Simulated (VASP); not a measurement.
Calculation: PBE GGA, VASP's PBE PAW potentials (set 64) (plane waves; VASP).

A VASP calculation is set up with these files.

INCAR:
```
! general
SYSTEM  = ZnO(110) slab
PREC    = Normal
ENCUT   = 450
LREAL   = Auto
LASPH   = .TRUE.

! electronic loop
EDIFF   = 1E-5
NELM    = 100
NELMIN  = 4
ALGO    = Normal
LMAXMIX = 4

! smearing
ISMEAR  = 0
SIGMA   = 0.05

! functional
GGA     = PE

! ions
IBRION  = 2
NSW     = 120
ISIF    = 2
EDIFFG  = -0.03

! output
LWAVE   = .TRUE.
LCHARG  = .FALSE.

! other
LDIPOL  = .TRUE.
IDIPOL  = 3
DIPOL   = 0.5 0.5 0.5
```

POSCAR:
```
ZnO(110) slab
1
    5.6943576614     0.0000000000     0.0000000000
    0.0000000000     5.3007135617     0.0000000000
    0.0000000000     0.0000000000    29.9680949865
Zn O
18 18
Direct
  0.1402269561   0.0167668129   0.2853355733
  0.8597730439   0.5167668129   0.2853355733
  0.6717885968   0.9976746352   0.3331805718
  0.3282114032   0.4976746352   0.3331805718
  0.1668343379   0.0016457885   0.3901512801
  0.8331656621   0.5016457885   0.3901512801
  0.6665371246   0.0017104125   0.4451913739
  0.3334628754   0.5017104125   0.4451913739
  0.1666899734   0.0016169381   0.5000000000
  0.8333100266   0.5016169381   0.5000000000
  0.6665371246   0.0017104125   0.5548086261
  0.3334628754   0.5017104125   0.5548086261
  0.1668343379   0.0016457885   0.6098487199
  0.8331656621   0.5016457885   0.6098487199
  0.6717885968   0.9976746352   0.6668194282
  0.3282114032   0.4976746352   0.6668194282
  0.1402269561   0.0167668129   0.7146644267
  0.8597730439   0.5167668129   0.7146644267
  0.1609845493   0.3708687810   0.2796150382
  0.8390154507   0.8708687810   0.2796150382
  0.6639625472   0.3783526120   0.3339942323
  0.3360374528   0.8783526120   0.3339942323
  0.1667086636   0.3804569917   0.3903532446
  0.8332913364   0.8804569917   0.3903532446
  0.6667807637   0.3805309390   0.4449691855
  0.3332192363   0.8805309390   0.4449691855
  0.1666521075   0.3803691161   0.5000000000
  0.8333478925   0.8803691161   0.5000000000
  0.6667807637   0.3805309390   0.5550308145
  0.3332192363   0.8805309390   0.5550308145
  0.1667086636   0.3804569917   0.6096467554
  0.8332913364   0.8804569917   0.6096467554
  0.6639625472   0.3783526120   0.6660057677
  0.3360374528   0.8783526120   0.6660057677
  0.1609845493   0.3708687810   0.7203849618
  0.8390154507   0.8708687810   0.7203849618
```

File KPOINTS:
```
Automatic mesh
0
Gamma
4 4 1
0 0 0
```

POTCAR, in this order: Zn O (PBE.64 set). Program: vasp_std.

Output of the run:

### OUTCAR
```
 ion  position               nearest neighbor table
   1  0.140  0.017  0.285-  19 1.89  20 1.89  22 1.98   3 3.03
   2  0.860  0.517  0.285-  20 1.89  19 1.89  21 1.98   4 3.03
   3  0.672  0.998  0.333-  20 1.98  22 2.01  21 2.02  24 2.04   1 3.03
   4  0.328  0.498  0.333-  19 1.98  21 2.01  22 2.02  23 2.04   2 3.03
   5  0.167  0.002  0.390-  26 2.00  24 2.01  23 2.01  22 2.05
   6  0.833  0.502  0.390-  25 2.00  23 2.01  24 2.01  21 2.05
   7  0.667  0.002  0.445-  28 2.00  26 2.00  24 2.00  25 2.01
   8  0.333  0.502  0.445-  27 2.00  25 2.00  23 2.00  26 2.01
   9  0.167  0.002  0.500-  28 2.00  27 2.01  26 2.01  30 2.01
  10  0.833  0.502  0.500-  27 2.00  28 2.01  25 2.01  29 2.01
  11  0.667  0.002  0.555-  28 2.00  30 2.00  32 2.00  29 2.01
  12  0.333  0.502  0.555-  27 2.00  29 2.00  31 2.00  30 2.01
  13  0.167  0.002  0.610-  30 2.00  32 2.01  31 2.01  34 2.05
  14  0.833  0.502  0.610-  29 2.00  31 2.01  32 2.01  33 2.05
  15  0.672  0.998  0.667-  36 1.98  34 2.01  33 2.02  32 2.04  17 3.03
  16  0.328  0.498  0.667-  35 1.98  33 2.01  34 2.02  31 2.04  18 3.03
  17  0.140  0.017  0.715-  35 1.89  36 1.89  34 1.98  15 3.03
  18  0.860  0.517  0.715-  36 1.89  35 1.89  33 1.98  16 3.03
  19  0.161  0.371  0.280-   1 1.89   2 1.89   4 1.98
  20  0.839  0.871  0.280-   2 1.89   1 1.89   3 1.98
  21  0.664  0.378  0.334-   2 1.98   4 2.01   3 2.02   6 2.05
  22  0.336  0.878  0.334-   1 1.98   3 2.01   4 2.02   5 2.05
  23  0.167  0.380  0.390-   8 2.00   6 2.01   5 2.01   4 2.04
  24  0.833  0.880  0.390-   7 2.00   5 2.01   6 2.01   3 2.04
...
```

OSZICAR:
```
...
DAV:   3    -0.157478497459E+03   -0.35353E-05   -0.33978E-05  3104   0.534E-02    0.233E-02
DAV:   4    -0.157478504880E+03   -0.74204E-05   -0.86070E-06  2348   0.348E-02
   8 F= -.15747850E+03 E0= -.15747850E+03  d E =-.217849E-01
       N       E                     dE             d eps       ncg     rms          rms(c)
DAV:   1    -0.157476268227E+03    0.22292E-02   -0.24438E+00  3494   0.421E+00    0.288E-01
DAV:   2    -0.157483519472E+03   -0.72512E-02   -0.76301E-02  3776   0.799E-01    0.163E-01
DAV:   3    -0.157483350947E+03    0.16852E-03   -0.10378E-03  4190   0.162E-01    0.123E-01
DAV:   4    -0.157483210682E+03    0.14027E-03   -0.32242E-04  4644   0.275E-01    0.467E-02
DAV:   5    -0.157483227249E+03   -0.16567E-04   -0.41283E-04  3850   0.684E-02    0.226E-02
DAV:   6    -0.157483221791E+03    0.54580E-05   -0.71304E-05  4156   0.743E-02
   9 F= -.15748322E+03 E0= -.15748322E+03  d E =-.471691E-02
       N       E                     dE             d eps       ncg     rms          rms(c)
DAV:   1    -0.157482481828E+03    0.74542E-03   -0.51896E-01  3496   0.194E+00    0.137E-01
DAV:   2    -0.157484030029E+03   -0.15482E-02   -0.16334E-02  3828   0.361E-01    0.731E-02
DAV:   3    -0.157483996766E+03    0.33263E-04   -0.19008E-04  4180   0.629E-02    0.535E-02
DAV:   4    -0.157483969408E+03    0.27358E-04   -0.69820E-05  3892   0.122E-01    0.166E-02
DAV:   5    -0.157483974847E+03   -0.54389E-05   -0.85134E-05  3748   0.382E-02
  10 F= -.15748397E+03 E0= -.15748397E+03  d E =-.546997E-02
       N       E                     dE             d eps       ncg     rms          rms(c)
DAV:   1    -0.157483721250E+03    0.24816E-03   -0.26096E+00  3564   0.436E+00    0.217E-01
DAV:   2    -0.157487552710E+03   -0.38315E-02   -0.40950E-02  3814   0.589E-01    0.138E-01
DAV:   3    -0.157487457431E+03    0.95278E-04   -0.56765E-04  4176   0.110E-01    0.951E-02
DAV:   4    -0.157487375665E+03    0.81767E-04   -0.27430E-04  4564   0.218E-01    0.399E-02
DAV:   5    -0.157487381153E+03   -0.54888E-05   -0.20639E-04  3960   0.656E-02    0.229E-02
DAV:   6    -0.157487377111E+03    0.40422E-05   -0.36171E-05  2902   0.306E-02
  11 F= -.15748738E+03 E0= -.15748738E+03  d E =-.340226E-02
       N       E                     dE             d eps       ncg     rms          rms(c)
DAV:   1    -0.157486262207E+03    0.11189E-02   -0.12461E+00  3564   0.302E+00    0.151E-01
DAV:   2    -0.157488112372E+03   -0.18502E-02   -0.19787E-02  3848   0.411E-01    0.948E-02
DAV:   3    -0.157488065957E+03    0.46415E-04   -0.26216E-04  4286   0.853E-02    0.653E-02
DAV:   4    -0.157488028327E+03    0.37630E-04   -0.12762E-04  4376   0.144E-01    0.267E-02
DAV:   5    -0.157488032630E+03   -0.43032E-05   -0.94729E-05  3776   0.476E-02
  12 F= -.15748803E+03 E0= -.15748803E+03  d E =-.405778E-02
       N       E                     dE             d eps       ncg     rms          rms(c)
DAV:   1    -0.157487277986E+03    0.75034E-03   -0.18332E+00  3604   0.366E+00    0.178E-01
DAV:   2    -0.157490015591E+03   -0.27376E-02   -0.28933E-02  3848   0.485E-01    0.107E-01
DAV:   3    -0.157489942184E+03    0.73407E-04   -0.27575E-04  4232   0.712E-02    0.750E-02
DAV:   4    -0.157489892513E+03    0.49671E-04   -0.20105E-04  4606   0.141E-01    0.206E-02
DAV:   5    -0.157489903799E+03   -0.11285E-04   -0.13110E-04  4344   0.714E-02    0.155E-02
DAV:   6    -0.157489903041E+03    0.75747E-06   -0.11956E-05  2216   0.154E-02
  13 F= -.15748990E+03 E0= -.15748990E+03  d E =-.187041E-02
       N       E                     dE             d eps       ncg     rms          rms(c)
DAV:   1    -0.157489610052E+03    0.29375E-03   -0.50890E-01  3596   0.193E+00    0.941E-02
DAV:   2    -0.157490384303E+03   -0.77425E-03   -0.81752E-03  3856   0.260E-01    0.568E-02
DAV:   3    -0.157490364030E+03    0.20272E-04   -0.79713E-05  4102   0.465E-02    0.398E-02
DAV:   4    -0.157490351019E+03    0.13012E-04   -0.48746E-05  3400   0.798E-02    0.124E-02
DAV:   5    -0.157490355188E+03   -0.41691E-05   -0.40654E-05  3102   0.430E-02
  14 F= -.15749036E+03 E0= -.15749036E+03  d E =-.232256E-02
       N       E                     dE             d eps       ncg     rms          rms(c)
DAV:   1    -0.157487249133E+03    0.31019E-02   -0.20319E+00  3596   0.386E+00    0.187E-01
DAV:   2    -0.157490279113E+03   -0.30300E-02   -0.32021E-02  3838   0.512E-01    0.112E-01
DAV:   3    -0.157490197353E+03    0.81759E-04   -0.31033E-04  4240   0.766E-02    0.793E-02
DAV:   4    -0.157490139785E+03    0.57568E-04   -0.21535E-04  4654   0.153E-01    0.217E-02
DAV:   5    -0.157490151589E+03   -0.11803E-04   -0.14730E-04  4632   0.759E-02    0.161E-02
DAV:   6    -0.157490150035E+03    0.15534E-05   -0.12372E-05  2112   0.164E-02
  15 F= -.15749015E+03 E0= -.15749015E+03  d E =-.211741E-02
       N       E                     dE             d eps       ncg     rms          rms(c)
DAV:   1    -0.157489155840E+03    0.99575E-03   -0.93376E-01  3596   0.261E+00    0.122E-01
DAV:   2    -0.157490512887E+03   -0.13570E-02   -0.14327E-02  3782   0.343E-01    0.773E-02
DAV:   3    -0.157490475006E+03    0.37881E-04   -0.14932E-04  4128   0.506E-02    0.549E-02
DAV:   4    -0.157490448336E+03    0.26670E-04   -0.95984E-05  4040   0.111E-01    0.165E-02
DAV:   5    -0.157490454756E+03   -0.64203E-05   -0.74914E-05  3708   0.519E-02
  16 F= -.15749045E+03 E0= -.15749045E+03  d E =-.242213E-02
       N       E                     dE             d eps       ncg     rms          rms(c)
DAV:   1    -0.157490624777E+03   -0.17644E-03   -0.26673E-01  3500   0.139E+00    0.829E-02
DAV:   2    -0.157491172472E+03   -0.54769E-03   -0.58635E-03  3796   0.265E-01    0.491E-02
DAV:   3    -0.157491171137E+03    0.13355E-05   -0.22374E-04  4008   0.824E-02    0.399E-02
DAV:   4    -0.157491162691E+03    0.84454E-05   -0.13260E-05  2280   0.601E-02
  17 F= -.15749116E+03 E0= -.15749116E+03  d E =-.707935E-03
       N       E                     dE             d eps       ncg     rms          rms(c)
DAV:   1    -0.157488959705E+03    0.22114E-02   -0.12809E+00  3500   0.304E+00    0.188E-01
DAV:   2    -0.157491542175E+03   -0.25825E-02   -0.27697E-02  3814   0.526E-01    0.103E-01
DAV:   3    -0.157491529335E+03    0.12839E-04   -0.83350E-04  4144   0.153E-01    0.822E-02
DAV:   4    -0.157491493314E+03    0.36021E-04   -0.90309E-05  4416   0.147E-01    0.476E-02
DAV:   5    -0.157491475015E+03    0.18300E-04   -0.88155E-05  3732   0.114E-01    0.144E-02
DAV:   6    -0.157491485524E+03   -0.10510E-04   -0.12859E-04  3896   0.536E-02    0.109E-02
DAV:   7    -0.157491486193E+03   -0.66898E-06   -0.94094E-06  2184   0.129E-02
  18 F= -.15749149E+03 E0= -.15749149E+03  d E =-.103144E-02
       N       E                     dE             d eps       ncg     rms          rms(c)
DAV:   1    -0.157491372908E+03    0.11262E-03   -0.94380E-02  3500   0.825E-01    0.478E-02
DAV:   2    -0.157491567011E+03   -0.19410E-03   -0.20396E-03  3758   0.148E-01    0.294E-02
DAV:   3    -0.157491567174E+03   -0.16261E-06   -0.69582E-05  3806   0.447E-02    0.236E-02
DAV:   4    -0.157491565221E+03    0.19521E-05   -0.50673E-06  2232   0.389E-02
  19 F= -.15749157E+03 E0= -.15749157E+03  d E =-.111046E-02
       N       E                     dE             d eps       ncg     rms          rms(c)
DAV:   1    -0.157491810886E+03   -0.24371E-03   -0.24162E-01  3550   0.128E+00    0.570E-02
DAV:   2    -0.157492039958E+03   -0.22907E-03   -0.25565E-03  3900   0.220E-01    0.390E-02
DAV:   3    -0.157492043348E+03   -0.33893E-05   -0.15110E-04  4040   0.106E-01    0.264E-02
DAV:   4    -0.157492040436E+03    0.29122E-05   -0.13510E-05  2248   0.390E-02
  20 F= -.15749204E+03 E0= -.15749204E+03  d E =-.475214E-03
```

**OUTCAR**
```
------------------------ aborting loop because EDIFF is reached ----------------------------------------
  FORCE on cell =-STRESS in cart. coord.  units (eV):
  Direction    XX          YY          ZZ          XY          YZ          ZX
  --------------------------------------------------------------------------------------
  Total       -1.9601972      0.0985806     -4.0107561      0.0000000      0.0000000      0.0000000
  in kB       -3.4719394      0.1746080     -7.1039292      0.0000000      0.0000000      0.0000000
  external PRESSURE =      -3.4670869 kB  Pullay stress =       0.0000000 kB
  volume of cell :      904.56
      direct lattice vectors                 reciprocal lattice vectors
     5.694357661  0.000000000  0.000000000     0.175612432  0.000000000  0.000000000
     0.000000000  5.300713562  0.000000000     0.000000000  0.188653846  0.000000000
     0.000000000  0.000000000 29.968094986     0.000000000  0.000000000  0.033368821
  FREE ENERGIE OF THE ION-ELECTRON SYSTEM (eV)
  ---------------------------------------------------
  free  energy   TOTEN  =      -157.4920404356 eV

  energy  without entropy=     -157.4920404356  energy(sigma->0) =     -157.49204044

 reached required accuracy - stopping structural energy minimisation
```
(Selected blocks of OUTCAR.)

### CONTCAR
```
ZnO(110) slab
   1.00000000000000
     5.6943576613999998    0.0000000000000000    0.0000000000000000
     0.0000000000000000    5.3007135617000003    0.0000000000000000
     0.0000000000000000    0.0000000000000000   29.9680949864999988
  Zn              O
    18    18
Direct
     0.1277460898999050    0.0244411892384912    0.2880730677991133
     0.8722539101000952    0.5244411892384913    0.2880730677991133
     0.6614979778443402    0.9973511420016470    0.3331744070766682
     0.3385020221556602    0.4973511420016471    0.3331744070766682
     0.1651628288772220    0.9992410470526868    0.3905749590201065
     0.8348371711227780    0.4992410470526868    0.3905749590201065
     0.6675325400736539    0.9989490274708965    0.4447075909458008
     0.3324674599263464    0.4989490274708964    0.4447075909458008
     0.1671051896371709    0.0005294811467037    0.5000000000000000
     0.8328948103628291    0.5005294811467037    0.5000000000000000
     0.6675325400736539    0.9989490274708965    0.5552924090541992
     0.3324674599263464    0.4989490274708964    0.5552924090541992
     0.1651628288772220    0.9992410470526868    0.6094250409798934
     0.8348371711227780    0.4992410470526868    0.6094250409798934
     0.6614979778443402    0.9973511420016470    0.6668255929233319
     0.3385020221556602    0.4973511420016471    0.6668255929233319
     0.1277460898999050    0.0244411892384912    0.7119269322008868
     0.8722539101000952    0.5244411892384913    0.7119269322008868
     0.1725510169991782    0.3741858389895188    0.2797442267882524
     0.8274489830008221    0.8741858389895190    0.2797442267882524
     0.6699351209393053    0.3764598252973744    0.3348656201441873
     0.3300648790606948    0.8764598252973745    0.3348656201441873
     0.1691208343406600    0.3790791090422024    0.3895180471662065
     0.8308791656593399    0.8790791090422025    0.3895180471662065
     0.6669092820420074    0.3790499608408422    0.4450890629776763
     0.3330907179579923    0.8790499608408419    0.4450890629776763
     0.1667794031462586    0.3799562387859910    0.5000000000000000
     0.8332205968537414    0.8799562387859907    0.5000000000000000
     0.6669092820420074    0.3790499608408422    0.5549109370223239
     0.3330907179579923    0.8790499608408419    0.5549109370223239
     0.1691208343406600    0.3790791090422024    0.6104819528337936
     0.8308791656593399    0.8790791090422025    0.6104819528337936
     0.6699351209393053    0.3764598252973744    0.6651343798558128
     0.3300648790606948    0.8764598252973745    0.6651343798558128
     0.1725510169991782    0.3741858389895188    0.7202557732117477
     0.8274489830008221    0.8741858389895190    0.7202557732117477
```

### OUTCAR
```
 val. band max:       -2.6955553019   @ k =   0.0000   0.0000   0.0000

 cond. band min:      -1.6314864285   @ k =   0.0000   0.0000   0.0000


 Fermi energy:        -2.4791985460

 k-point     1 :       0.0000    0.0000    0.0000
  band No.  band energies     occupation
      1     -20.3759      2.00000
      2     -20.2792      2.00000
      3     -20.1300      2.00000
      4     -19.9266      2.00000
      5     -19.8241      2.00000
      6     -19.8098      2.00000
      7     -19.7243      2.00000
      8     -19.7098      2.00000
      9     -19.7049      2.00000
     10     -19.6372      2.00000
     11     -19.6184      2.00000
     12     -19.6027      2.00000
     13     -19.5819      2.00000
     14     -19.5738      2.00000
     15     -19.4497      2.00000
     16     -19.4493      2.00000
     17     -19.2629      2.00000
     18     -19.2626      2.00000
     19      -8.3818      2.00000
     20      -8.3815      2.00000
     21      -8.3751      2.00000
     22      -8.3379      2.00000
     23      -8.3127      2.00000
     24      -8.3117      2.00000
     25      -8.2821      2.00000
     26      -8.2756      2.00000
     27      -8.2304      2.00000
     28      -8.2292      2.00000
     29      -8.2123      2.00000
     30      -8.1913      2.00000
     31      -8.1611      2.00000
     32      -8.1468      2.00000
     33      -8.1324      2.00000
     34      -8.1295      2.00000
     35      -8.0962      2.00000
     36      -8.0650      2.00000
     37      -8.0540      2.00000
     38      -8.0469      2.00000
     39      -8.0267      2.00000
     40      -8.0056      2.00000
     41      -7.9837      2.00000
     42      -7.9773      2.00000
     43      -7.9577      2.00000
     44      -7.9376      2.00000
     45      -7.9280      2.00000
     46      -7.9124      2.00000
     47      -7.9064      2.00000
     48      -7.8962      2.00000
     49      -7.8488      2.00000
     50      -7.8121      2.00000
     51      -7.8094      2.00000
...
```

At this cut-off the stress carries a Pulay error, which pulls relaxed volumes low.

The cell is a thin slab with vacuum, built from ZnO (wurtzite): (110) face.
